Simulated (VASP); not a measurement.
A convergence study with VASP on Pt₃Ti (L1_2): one setting is varied, all else stays as given below, so the limit is that of these other settings. The cell's lengths are 1 % over those of the tabulated start and one atom is moved, so it is off equilibrium.

```
Pt3Ti
1.0
    3.95920     0.00000     0.00000
    0.00000     3.95920     0.00000
    0.00000     0.00000     3.95920
Ti Pt
1 3
Direct
  0.00000   0.00000   0.00000
  0.00000   0.50000   0.50000
  0.50000   0.00000   0.50000
  0.51531   0.50000   0.00000
```

Computed with PBE GGA, VASP's PBE PAW potentials (set 64) (plane waves; VASP 6.6.1). The tightest run used: 1000 eV cut-off, 9×9×9 Γ-centred mesh, first-order Methfessel-Paxton smearing of 0.10 eV, potentials Ti_sv Pt.

Q: The settings run are ENCUT = 150; ENCUT = 200; ENCUT = 250; ENCUT = 300; ENCUT = 350; ENCUT = 400; ENCUT = 450; ENCUT = 500; ENCUT = 550; ENCUT = 600; ENCUT = 650; ENCUT = 700; ENCUT = 750; ENCUT = 800; ENCUT = 850; ENCUT = 1000. From which on does the energy per atom stay within 0.002 eV/atom of the tightest run?

A: From ENCUT = 400 on: it is off by 0.0014 there and by no more than 0.002 in any finer run, while ENCUT = 350 is off by 0.0029.
| setting | E (eV/atom) | pressure (GPa) | largest force (eV/Å) | plane waves | difference judged (eV/atom) |
|---|---|---|---|---|---|
| ENCUT = 150 | -6.9383 | -225.30 | 0.477 | 280 | 0.4460 |
| ENCUT = 200 | -7.2764 | -35.18 | 0.388 | 413 | 0.1080 |
| ENCUT = 250 | -7.3860 | -3.44 | 0.409 | 587 | 0.0016 |
| ENCUT = 300 | -7.3851 | -2.53 | 0.410 | 748 | 0.0008 |
| ENCUT = 350 | -7.3815 | -2.67 | 0.413 | 940 | 0.0029 |
| ENCUT = 400 | -7.3830 | -2.21 | 0.413 | 1141 | 0.0014 |
| ENCUT = 450 | -7.3840 | -2.05 | 0.412 | 1359 | 0.0003 |
| ENCUT = 500 | -7.3844 | -2.08 | 0.412 | 1588 | 0.0000 |
| ENCUT = 550 | -7.3844 | -2.07 | 0.412 | 1839 | 0.0000 |
| ENCUT = 600 | -7.3844 | -2.02 | 0.412 | 2103 | 0.0001 |
| ENCUT = 650 | -7.3845 | -2.00 | 0.412 | 2353 | 0.0001 |
| ENCUT = 700 | -7.3846 | -2.01 | 0.412 | 2633 | 0.0002 |
| ENCUT = 750 | -7.3846 | -2.03 | 0.412 | 2945 | 0.0002 |
| ENCUT = 800 | -7.3844 | -2.01 | 0.412 | 3217 | 0.0001 |
| ENCUT = 850 | -7.3844 | -2.01 | 0.412 | 3517 | 0.0000 |
| ENCUT = 1000 | -7.3844 | -2.01 | 0.412 | 4492 | 0.0000 |

Left out are rungs that failed or repeat a setting and relaxations that didn't move; long series are thinned to 24 rows.

The compound is Pt3Ti in the L1_2 structure. The cell was not relaxed at this level, it is distorted from the ideal structure.
